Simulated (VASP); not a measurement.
# Al2Pt with PBEsol: from relaxation to properties, part 3 of 4

What structure does Al2Pt take at this level, and what are its properties? The start is a cell from a database of measured crystal structures.

VASP 6.6.1; PBEsol; plane waves and PAW (Al, Pt).

So far. Step 3 (Single point with fields (PBEsol)): In this run the pressure is 0.03 GPa, small enough to go on. Step 4 (Band structure (PBEsol)): There is no gap at this level. The relaxed cell has a = 5.896 Å (conventional setting).

The database entry behind the starting cell differs from later determinations by our own check (0.1 to 0.3 % short, probably kX units), so it need not match the best structure at ambient conditions.

## (5) Total and projected DOS (PBEsol)

A density of states needs more k-points than a total energy; ISMEAR = -5 takes tetrahedra, and LORBIT projects the states on the PAW spheres. The mesh is finer than in the run before.

Contents of INCAR:

```
SYSTEM = Al2Pt
PREC = Accurate
ENCUT = 400
EDIFF = 1E-06
NELM = 100
ISMEAR = -5
SIGMA = 0.2
LREAL = .FALSE.
ALGO = Normal
GGA = PS
NBANDS = 21
LASPH = .TRUE.
LORBIT = 11
LWAVE = .FALSE.
LCHARG = .FALSE.
KPAR = 2
NEDOS = 2001
```

Contents of POSCAR:

```
Al2Pt
1.0
    0.0000000000      2.9478358275      2.9478358275
    2.9478358275      0.0000000000      2.9478358275
    2.9478358275      2.9478358275      0.0000000000
Al Pt
2 1
Direct
    0.2500000000      0.2500000000      0.2500000000
    0.7500000000      0.7500000000      0.7500000000
    0.0000000000      0.0000000000      0.0000000000
```

Contents of KPOINTS:

```
Automatic mesh
0
Gamma
10 10 10
0 0 0
```

Potentials, in the order of the species: Al and Pt (PBE family, release 64).

Launch:

```sh
$ mpirun -np 2 vasp_std
```

What it wrote:

```text
[... set-up lines as in an earlier step ...]
 entering main loop
       N       E                     dE             d eps       ncg     rms          rms(c)
DAV:   1     0.360162355976E+02    0.36016E+02   -0.53234E+03  2054   0.515E+02
DAV:   2    -0.170859268650E+02   -0.53102E+02   -0.46999E+02  2340   0.122E+02
DAV:   3    -0.184087623884E+02   -0.13228E+01   -0.13131E+01  2436   0.170E+01
DAV:   4    -0.184197276562E+02   -0.10965E-01   -0.10967E-01  2272   0.180E+00
DAV:   5    -0.184199183430E+02   -0.19069E-03   -0.19074E-03  2368   0.242E-01    0.897E+00
DAV:   6    -0.178991594303E+02    0.52076E+00   -0.13790E+00  2234   0.923E+00    0.224E+00
DAV:   7    -0.178042189059E+02    0.94941E-01   -0.10403E-01  2154   0.257E+00    0.167E+00
DAV:   8    -0.177666708317E+02    0.37548E-01   -0.28558E-02  2320   0.105E+00    0.253E-01
DAV:   9    -0.177665332772E+02    0.13755E-03   -0.99786E-04  2396   0.191E-01    0.160E-01
DAV:  10    -0.177665773243E+02   -0.44047E-04   -0.10706E-04  2290   0.579E-02    0.142E-02
DAV:  11    -0.177665787438E+02   -0.14195E-05   -0.53453E-06  2320   0.177E-02    0.653E-03
DAV:  12    -0.177665782724E+02    0.47134E-06   -0.76885E-07  1915   0.421E-03
   1 F= -.17766578E+02 E0= -.17766578E+02  d E =0.000000E+00
 -----------------------------------------------------------------------------
|                                                                             |
|           W    W    AA    RRRRR   N    N  II  N    N   GGGG   !!!           |
|           W    W   A  A   R    R  NN   N  II  NN   N  G    G  !!!           |
|           W    W  A    A  R    R  N N  N  II  N N  N  G       !!!           |
|           W WW W  AAAAAA  RRRRR   N  N N  II  N  N N  G  GGG   !            |
|           WW  WW  A    A  R   R   N   NN  II  N   NN  G    G                |
|           W    W  A    A  R    R  N    N  II  N    N   GGGG   !!!           |
|                                                                             |
|     Tetrahedron method does not include variations of the Fermi             |
|     occupations, so forces and stress will be inaccurate. We suggest        |
|     using a different smearing scheme ISMEAR = 1 or 2 for metals in         |
|     relaxations.                                                            |
|                                                                             |
 -----------------------------------------------------------------------------
```

Elapsed: 11 s, on 2 MPI ranks of Intel Xeon Platinum 8488C (Sapphire Rapids), shared host; peak memory 0.32 GiB.

From OUTCAR (step 5):

```text
   k-points           NKPTS =     47   k-points in BZ     NKDIM =     47   number of bands    NBANDS=     21

   NELECT =      16.0000    total number of electrons

 E-fermi :   7.8837

 k-point     1 :       0.0000    0.0000    0.0000
  band No.  band energies     occupation
    ...
      2       2.7789      2.00000
      3       2.7789      2.00000
      4       2.7789      2.00000
      5       4.1445      2.00000
      6       4.1445      2.00000
      7      10.9210      0.00000
      8      11.6755      0.00000
      9      11.6755      0.00000
     10      11.6755      0.00000
     11      13.3433      0.00000
    ...

  Total       -0.0161643     -0.0161643     -0.0161643      0.0000000     -0.0000000      0.0000000
  in kB       -0.5055067     -0.5055067     -0.5055067      0.0000000     -0.0000000      0.0000000
  external PRESSURE =      -0.5055067 kB  Pullay stress =       0.0000000 kB

 POSITION                                       TOTAL-FORCE (eV/Angst)
 -----------------------------------------------------------------------------------
      1.47392      1.47392      1.47392        -0.000000     -0.000000     -0.000000
      4.42175      4.42175      4.42175         0.000000      0.000000      0.000000
      0.00000      0.00000      0.00000        -0.000000      0.000000      0.000000
 -----------------------------------------------------------------------------------
    total drift:                               -0.000000     -0.000000      0.000000

  FREE ENERGIE OF THE ION-ELECTRON SYSTEM (eV)
  ---------------------------------------------------
  free  energy   TOTEN  =       -17.7665782724 eV

  energy  without entropy=      -17.7665782724  energy(sigma->0) =      -17.76657827

[... 6 parts as in an earlier step ...]

[... 10 further parts left out ...]
```

With tetrahedra the forces and stress of a metal are not exact derivatives of the energy.

This step gave:

* irreducible k-points: 47
* free energy (TOTEN): -17.77 eV
* Fermi energy: 7.884 eV
* pressure: -0.05055 GPa
* DOS at the Fermi level: 1.225 states/eV/cell

The density of states has structure finer than the step of the table below, so its rows give means over 0.5 eV, whole bins alone (the curve runs from -12.0 to 6.04 eV). Peaks (eV: height): total -6.07: 8.87, -4.85: 9.13, -3.93: 6.25, -3.57: 11.6; Pt d -6.07: 3.11, -4.85: 6.36, -3.93: 4.85, -3.57: 8.99; Pt p -6.07: 0.556, -3.57: 0.138, 0.56: 0.245; Al p -4.85: 0.536, -3.57: 0.179, 3.69: 0.196, 5.40: 0.382; Pt s -7.92: 0.207, -4.36: 0.246, -4.14: 0.181, -3.57: 0.386.

States under -12.0 eV and over 6.0 eV are left out. The density of states by energy, zero at the Fermi level; means over each step; values in states/eV/cell:

| energy (eV) | total | Pt d | Pt p | Al p | Pt s | Al s |
| --- | --- | --- | --- | --- | --- | --- |
| -11.0 | 0 | 0 | 0 | 0 | 0 | 0 |
| -10.5 | 0.00188 | 0 | 3.2e-6 | 0 | 4.9e-4 | 3.8e-4 |
| -10.0 | 0.151 | 1.0e-4 | 0.00107 | 8.0e-4 | 0.0387 | 0.0296 |
| -9.5 | 0.291 | 0.00138 | 0.00430 | 0.00338 | 0.0719 | 0.0552 |
| -9.0 | 0.401 | 0.00543 | 0.00871 | 0.00724 | 0.0954 | 0.0734 |
| -8.5 | 0.527 | 0.0172 | 0.0137 | 0.0129 | 0.120 | 0.0923 |
| -8.0 | 0.767 | 0.0537 | 0.0192 | 0.0230 | 0.168 | 0.127 |
| -7.5 | 0.760 | 0.0745 | 0.0222 | 0.0262 | 0.156 | 0.120 |
| -7.0 | 0.630 | 0.0885 | 0.0211 | 0.0244 | 0.115 | 0.0929 |
| -6.5 | 0.453 | 0.0937 | 0.0145 | 0.0196 | 0.0704 | 0.0582 |
| -6.0 | 3.22 | 1.28 | 0.170 | 0.0607 | 0.00426 | 0.517 |
| -5.5 | 1.30 | 0.657 | 0.0351 | 0.0611 | 0.0305 | 0.100 |
| -5.0 | 4.04 | 2.63 | 0.0503 | 0.239 | 0.0361 | 0.0314 |
| -4.5 | 3.09 | 2.11 | 0.0283 | 0.162 | 0.127 | 0.0154 |
| -4.0 | 4.28 | 3.22 | 0.0356 | 0.119 | 0.149 | 0.0197 |
| -3.5 | 4.71 | 3.69 | 0.0556 | 0.0690 | 0.150 | 0.0269 |
| -3.0 | 1.68 | 0.980 | 0.102 | 0.0634 | 0.0838 | 0.0496 |
| -2.5 | 0.703 | 0.258 | 0.0677 | 0.0429 | 0.0725 | 0.0267 |
| -2.0 | 0.923 | 0.289 | 0.118 | 0.0733 | 0.0583 | 0.0383 |
| -1.5 | 0.985 | 0.253 | 0.148 | 0.0954 | 0.0436 | 0.0383 |
| -1.0 | 1.16 | 0.263 | 0.193 | 0.129 | 0.0362 | 0.0341 |
| -0.5 | 1.31 | 0.279 | 0.235 | 0.157 | 0.0263 | 0.0306 |
| 0.0 | 1.22 | 0.213 | 0.239 | 0.156 | 0.0213 | 0.0274 |
| 0.5 | 1.13 | 0.157 | 0.241 | 0.152 | 0.0182 | 0.0229 |
| 1.0 | 0.896 | 0.104 | 0.205 | 0.122 | 0.0121 | 0.0173 |
| 1.5 | 0.538 | 0.0631 | 0.129 | 0.0681 | 0.00846 | 0.0128 |
| 2.0 | 0.372 | 0.0392 | 0.0944 | 0.0431 | 0.00623 | 0.0124 |
| 2.5 | 0.256 | 0.0224 | 0.0669 | 0.0259 | 0.00451 | 0.0157 |
| 3.0 | 0.220 | 0.0332 | 0.0445 | 0.0129 | 0.00356 | 0.0281 |
| 3.5 | 2.37 | 0.505 | 0.0609 | 0.109 | 0.0316 | 0.413 |
| 4.0 | 1.84 | 0.310 | 0.0446 | 0.118 | 0.0304 | 0.264 |
| 4.5 | 0.682 | 0.117 | 0.0231 | 0.0514 | 0.0219 | 0.0486 |
| 5.0 | 1.25 | 0.177 | 0.0463 | 0.132 | 0.0303 | 0.103 |
| 5.5 | 2.24 | 0.430 | 0.0341 | 0.324 | 0.0450 | 0.116 |

The finer mesh and the other smearing move the Fermi level by +0.03 eV from the 7×7×7 run, a small shift, which tests the Fermi level alone. Of the states within 0.3 eV of the Fermi level, the largest shares in the PAW spheres are Pt p 20 %, Pt d 18 % and Al p 13 %. The rest lies in smaller channels or between the spheres.

## (6) Electric field gradients (PBEsol)

Field gradients probe how far the charge around each nucleus departs from cubic symmetry; LASPH keeps the non-spherical terms inside the spheres.

Contents of INCAR:

```
SYSTEM = Al2Pt
PREC = Accurate
ENCUT = 400
EDIFF = 1E-07
NELM = 100
ISMEAR = 1
SIGMA = 0.2
LREAL = .FALSE.
ALGO = Normal
GGA = PS
NBANDS = 14
LASPH = .TRUE.
LORBIT = 11
LWAVE = .FALSE.
LCHARG = .FALSE.
KPAR = 2
LEFG = .TRUE.
```

POSCAR is that of step 5.

Contents of KPOINTS:

```
Automatic mesh
0
Gamma
7 7 7
0 0 0
```

Launch:

```sh
$ mpirun -np 2 vasp_std
```

What it wrote:

```text
[... set-up lines as in an earlier step ...]
 entering main loop
       N       E                     dE             d eps       ncg     rms          rms(c)
DAV:   1     0.376742412983E+02    0.37674E+02   -0.58693E+03   576   0.788E+02
DAV:   2    -0.171405836957E+02   -0.54815E+02   -0.49537E+02   682   0.154E+02
DAV:   3    -0.184109785532E+02   -0.12704E+01   -0.12633E+01   722   0.224E+01
DAV:   4    -0.184204036756E+02   -0.94251E-02   -0.94240E-02   668   0.235E+00
[... 1 cycle as in an earlier step ...]
DAV:   6    -0.178886740282E+02    0.53188E+00   -0.22872E+00   620   0.140E+01    0.222E+00
DAV:   7    -0.177941960592E+02    0.94478E-01   -0.17236E-01   602   0.400E+00    0.166E+00
DAV:   8    -0.177560317357E+02    0.38164E-01   -0.32474E-02   650   0.150E+00    0.263E-01
[... 1 cycle as in an earlier step ...]
DAV:  10    -0.177558582170E+02   -0.52104E-04   -0.19643E-04   676   0.113E-01    0.191E-02
DAV:  11    -0.177558537155E+02    0.45015E-05   -0.15051E-05   698   0.379E-02    0.806E-03
DAV:  12    -0.177558538091E+02   -0.93521E-07   -0.14882E-06   626   0.820E-03    0.182E-03
DAV:  13    -0.177558537415E+02    0.67602E-07   -0.30421E-07   686   0.514E-03
ion   1
     0.0000000    -0.0000000    -0.0000000    -0.0000000     0.0000000     0.0000000
     0.0000349    -0.0000000    -0.0000000    -0.0000000     0.0000000     0.0000000
     0.0000480    -0.0000000    -0.0000000    -0.0000000     0.0000000     0.0000000
     0.0000661    -0.0000000    -0.0000000    -0.0000000     0.0000000     0.0000000
     0.0000910    -0.0000000    -0.0000000    -0.0000000     0.0000000     0.0000000

     0.0000000    -0.0000000    -0.0000000    -0.0000000     0.0000000     0.0000000
     0.0000349    -0.0000000    -0.0000000    -0.0000000     0.0000000     0.0000000
     0.0000480    -0.0000000    -0.0000000    -0.0000000     0.0000000     0.0000000
     0.0000661    -0.0000000    -0.0000000    -0.0000000     0.0000000     0.0000000
     0.0000910    -0.0000000    -0.0000000    -0.0000000     0.0000000     0.0000000

ion   2
     0.0000000     0.0000000     0.0000000    -0.0000000     0.0000000     0.0000000
     0.0000349     0.0000000     0.0000000    -0.0000000     0.0000000     0.0000000
     0.0000480     0.0000000     0.0000000    -0.0000000     0.0000000     0.0000000
     0.0000661     0.0000000     0.0000000    -0.0000000     0.0000000     0.0000000
     0.0000910     0.0000000     0.0000000    -0.0000000     0.0000000     0.0000000

     0.0000000     0.0000000     0.0000000    -0.0000000     0.0000000     0.0000000
     0.0000349     0.0000000     0.0000000    -0.0000000     0.0000000     0.0000000
     0.0000480     0.0000000     0.0000000    -0.0000000     0.0000000     0.0000000
     0.0000661     0.0000000     0.0000000    -0.0000000     0.0000000     0.0000000
     0.0000910     0.0000000     0.0000000    -0.0000000     0.0000000     0.0000000

ion   3
     0.0000000     0.0000000    -0.0000000     0.0000000     0.0000000    -0.0000000
     0.0000674     0.0000000    -0.0000000     0.0000000     0.0000000    -0.0000000
     0.0000928     0.0000000    -0.0000000     0.0000000     0.0000000    -0.0000000
     0.0001278     0.0000000    -0.0000000     0.0000000     0.0000000    -0.0000000
     0.0001760     0.0000000    -0.0000000     0.0000000     0.0000000    -0.0000000

     0.0000000    -0.0000000    -0.0000000     0.0000000     0.0000000    -0.0000000
     0.0000674    -0.0000000    -0.0000000     0.0000000     0.0000000    -0.0000000
     0.0000928    -0.0000000    -0.0000000     0.0000000     0.0000000    -0.0000000
     0.0001278    -0.0000000    -0.0000000     0.0000000     0.0000000    -0.0000000
     0.0001760    -0.0000000    -0.0000000     0.0000000     0.0000000    -0.0000000

   1 F= -.17755854E+02 E0= -.17753117E+02  d E =-.821027E-02
```

Run time: 6.4 s. Hardware: 2 MPI ranks; peak memory 0.29 GiB; 8.1 s of CPU time.

From OUTCAR (step 6):

```text
   NELECT =      16.0000    total number of electrons

 E-fermi :   7.8501

 k-point     2 :       0.1429    0.0000    0.0000
  band No.  band energies     occupation
    ...
      2       2.6178      2.00000
      3       2.8656      2.00000
      4       2.8656      2.00000
      5       4.1097      2.00000
      6       4.1097      2.00000
      7       9.1406     -0.00000
      8      11.0094     -0.00000
      9      11.0094     -0.00000
     10      11.3062     -0.00000
     11      13.7275      0.00000
    ...

  Total        0.0021752      0.0021752      0.0021752     -0.0000000     -0.0000000     -0.0000000
  in kB        0.0680260      0.0680260      0.0680260     -0.0000000     -0.0000000     -0.0000000
  external PRESSURE =       0.0680260 kB  Pullay stress =       0.0000000 kB

 POSITION                                       TOTAL-FORCE (eV/Angst)
 -----------------------------------------------------------------------------------
      1.47392      1.47392      1.47392         0.000000     -0.000000     -0.000000
      4.42175      4.42175      4.42175        -0.000000      0.000000      0.000000
      0.00000      0.00000      0.00000        -0.000000     -0.000000     -0.000000
 -----------------------------------------------------------------------------------
    total drift:                               -0.000000     -0.000000      0.000000

  FREE ENERGIE OF THE ION-ELECTRON SYSTEM (eV)
  ---------------------------------------------------
  free  energy   TOTEN  =       -17.7558537415 eV

  energy  without entropy=      -17.7476434682  energy(sigma->0) =      -17.75311698

 Electric field gradients after diagonalization (V/A^2)
 (convention: |V_zz| > |V_xx| > |V_yy|)
----------------------------------------------------------------------
 ion       V_xx      V_yy      V_zz     asymmetry (V_yy - V_xx)/ V_zz
----------------------------------------------------------------------
   1      -0.000    -0.000     0.000       0.000
   2      -0.000    -0.000     0.000       0.000
   3      -0.000    -0.000     0.000       0.000
----------------------------------------------------------------------

[... 12 parts as in an earlier step ...]

[... 5 further parts left out ...]
```

Numbers from this step:

```
SCF cycles           : 13
bands                : 14
irreducible k-points : 20
free energy (TOTEN)  : -17.76 eV
Fermi energy         : 7.850 eV
pressure             : 0.006803 GPa
```

Electric field gradients, by row:

| atom | Vxx (V/Å²) | Vyy (V/Å²) | Vzz (V/Å²) | asymmetry |
| --- | --- | --- | --- | --- |
| Al1 | 0 | 0 | 0 | - |
| Al2 | 0 | 0 | 0 | - |
| Pt3 | 0 | 0 | 0 | - |

All gradients vanish within the noise.

The run ends at a pressure of 0.01 GPa.

(Continued in part 4 of 4.)

[Lines on the potential files, build, host, timing and source positions are cut from VASP's logs without a mark.]

[Logs are printed without paths, hosts, clocks, repeated set-up lines and the standing remarks that a program may print on its own settings, such as how far it seeks lower states.]

[Hosts, paths, dates, database ids (printed as entryN), source tags and the programs' standing remarks are cut or masked in the printed files.]

[A measured line is paired with the nearest computed mode of its activity, which favours agreement.]

[In band tables of VASP the shares of atoms and orbitals are scaled to a sum of 1 inside the atoms' spheres.]
